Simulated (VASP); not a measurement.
# Pd₅B: convergence, self-consistent run

Pd₅B, P1 (no. 1), 24 atoms in the cell. PBEsol; PAW potentials Pd, B (PBE set). VASP 6.6.1.

Wanted: energy within 2 meV/atom; forces within 0.01 eV/Å.

What the run is for: forces in a large cell; Cell repeated: 2 × 2 × 1.

POSCAR:
```
BPd5
1.0
   -3.1281080000      3.1281080000     17.6577720000
    3.1281080000     -3.1281080000     17.6577720000
    1.5640540000      1.5640540000     -8.8288860000
Pd B
20 4
Direct
    0.3570120000      0.3561680000      0.0130280000
    0.3582420000      0.8539280000      0.0186710000
    0.8487600000      0.3538920000      0.0013000000
    0.8384330000      0.8532480000     -0.0229600000
    0.1455680000      0.1471510000     -0.0054940000
    0.1516830000      0.6437340000     -0.0022170000
    0.6525120000      0.1496000000      0.0090430000
    0.6575500000      0.6494980000      0.0182320000
    0.4406140000      0.4387650000     -0.0202590000
    0.4461310000      0.9394550000      0.0013380000
    0.9404930000      0.4395380000     -0.0150260000
    0.9504540000      0.9392960000      0.0026260000
    0.2541370000      0.2484910000      0.0065720000
    0.2520320000      0.7514060000      0.0064040000
    0.7575630000      0.2445730000      0.0011570000
    0.7474430000      0.7437770000     -0.0164200000
    0.0678760000      0.0624520000      0.0338860000
    0.0540470000      0.5531680000     -0.0067100000
    0.5587460000      0.0507380000     -0.0074330000
    0.5480620000      0.5450670000     -0.0370260000
    0.0020780000      0.0034040000      0.0099010000
    0.0077250000      0.5084630000      0.0326620000
    0.5051450000     -0.0068240000     -0.0075530000
    0.4983570000      0.4984950000     -0.0061680000
```

The series start from Plane-wave cutoff (eV): 370; Projection operators (LREAL): False; Precision mode (PREC): Normal; Parallel layout: defaults; Program: vasp_std; Electronic algorithm: ALGO=Normal; Electronic threshold (eV): 1e-5. Each series keeps the choices made before it, and each single choice may use up half of a tolerance.

## Plane-wave cutoff (eV)

| Plane-wave cutoff (eV) | Energy less reference (meV/atom) | Forces, largest deviation (eV/Å) | SCF iterations | Time (s) |
|---|---|---|---|---|
| 290 | -4.4 | 0.015 | 22 | 18 |
| 320 | -3.5 | 0.005 | 22 | 19 |
| 370 | 0.0 | 0.003 | 22 | 27 |
| 420 | 0.5 | 0.002 | 22 | 30 |
| 510 | 0.4 | 0.002 | 22 | 48 |
| 640 (reference) | 0.0 | 0.000 | 22 | 70 |

Chosen: 370, the loosest value from which every tighter one stays within half of the tolerance.

## Projection operators (LREAL)

| Projection operators (LREAL) | Energy less reference (meV/atom) | Forces, largest deviation (eV/Å) | SCF iterations | Time (s) |
|---|---|---|---|---|
| False | 0.0 | 0.000 | 22 | 27 |
| Auto, ROPT -0.0001 | -0.2 | 0.001 | 22 | 70 |
| Auto, ROPT -0.00025 | -0.2 | 0.003 | 22 | 57 |
| Auto, ROPT -0.0005 | -0.2 | 0.003 | 22 | 57 |
| Auto, ROPT -0.001 | -0.8 | 0.007 | 22 | 51 |
| Auto, ROPT -0.002 | -0.8 | 0.007 | 22 | 52 |

Chosen: False; no other choice that stays within half of the tolerance saves 30 % of the time.

## Precision mode (PREC)

| Precision mode (PREC) | Energy less reference (meV/atom) | Forces, largest deviation (eV/Å) | SCF iterations | Time (s) |
|---|---|---|---|---|
| SingleN | -0.5 | 0.010 | 22 | 23 |
| Normal | 0.0 | 0.001 | 22 | 27 |
| Accurate (reference) | 0.0 | 0.000 | 22 | 66 |

Chosen: Normal.

## Parallel layout

| Parallel layout | Energy less reference (meV/atom) | Forces, largest deviation (eV/Å) | SCF iterations |
|---|---|---|---|
| defaults | 0.0 | 0.000 | 22 |
| NCORE=2 | 0.0 | 0.000 | 22 |
| NCORE=4 | 0.0 | 0.000 | 22 |
| NCORE=8 | 0.0 | 0.000 | 22 |
| NPAR=2 | 0.0 | 0.000 | 22 |

Chosen: defaults.

## Program

| Program | Energy less reference (meV/atom) | Forces, largest deviation (eV/Å) | SCF iterations |
|---|---|---|---|
| vasp_std | 0.0 | 0.000 | 22 |
| vasp_gam | 0.0 | 0.000 | 22 |

Chosen: vasp_std.

## Electronic algorithm

| Electronic algorithm | Energy less reference (meV/atom) | Forces, largest deviation (eV/Å) | SCF iterations |
|---|---|---|---|
| ALGO=Normal | 0.0 | 0.000 | 22 |
| ALGO=Fast | 0.0 | 0.001 | 22 |
| ALGO=VeryFast | 0.0 | 0.001 | 29 |
| ALGO=All ISEARCH=1 | 0.0 | 0.002 | 29 |

Chosen: ALGO=Normal.

## Electronic threshold (eV)

| Electronic threshold (eV) | Energy less reference (meV/atom) | Forces, largest deviation (eV/Å) | SCF iterations |
|---|---|---|---|
| 0.001 | 0.0 | 0.009 | 18 |
| 0.0001 | 0.0 | 0.004 | 20 |
| 1e-5 | 0.0 | 0.001 | 22 |
| 1e-6 | 0.0 | 0.000 | 25 |
| 1e-7 (reference) | 0.0 | 0.000 | 26 |

Chosen: 0.0001.

## All choices together

| Input | Energy less reference (meV/atom) | Forces, largest deviation (eV/Å) | Time (s) |
|---|---|---|---|
| the program's defaults (naive) | -5.6 | 0.067 | 13 |
| chosen settings | 0.0 | 0.007 | 25 |
| reference settings throughout | 0.0 | 0.000 | 167 |

The tolerance is met.

## The input

INCAR:
```
SYSTEM = BPd5
GGA      = PS             ! functional
ISMEAR   = 1              ! smearing method
SIGMA    = 0.1            ! smearing width, eV
LWAVE    = .False.        ! write WAVECAR
LCHARG   = .False.        ! write CHGCAR
ISIF     = 2              ! what is computed and relaxed
ISYM     = 0            
PREC     = Normal         ! precision mode
LASPH    = .True.         ! aspherical terms in the spheres
LREAL    = .False.        ! projectors in reciprocal space
ALGO     = Normal         ! electronic algorithm
EDIFF    = 1E-4           ! SCF threshold, eV
NELM     = 120            ! most SCF steps
GGA_COMPAT= .False.      
ENCUT    = 370            ! plane-wave cutoff, eV
```

KPOINTS:
```
k-points
0
Gamma
  1 1 1
```

Commands:
```
cat potpaw_PBE.64/Pd/POTCAR potpaw_PBE.64/B/POTCAR > POTCAR
mpirun -np 8 vasp_std > vasp.out
```

Limits: Only the k mesh 1 × 1 × 1 was run, so its error is untested.

The chosen input took VASP 6.6.1 25 s on 8 cores (AMD EPYC 7R13 (Zen 3)), a shared host.

## An input that fails: Gamma-only program on a mesh of k points

VASP's message: You are using the Gamma-point-only version with more than one k-point or some other non-Gamma k-point.

k mesh: 1 × 1 × 1 becomes 2 × 2 × 2.

Changes against the starting input:
```
- NELM = 120
+ NELM = 65
- vasp_std
+ vasp_gam
(KPOINTS)
-k-points
+Automatic mesh
-  1 1 1
+  2 2 2
+  0 0 0
```
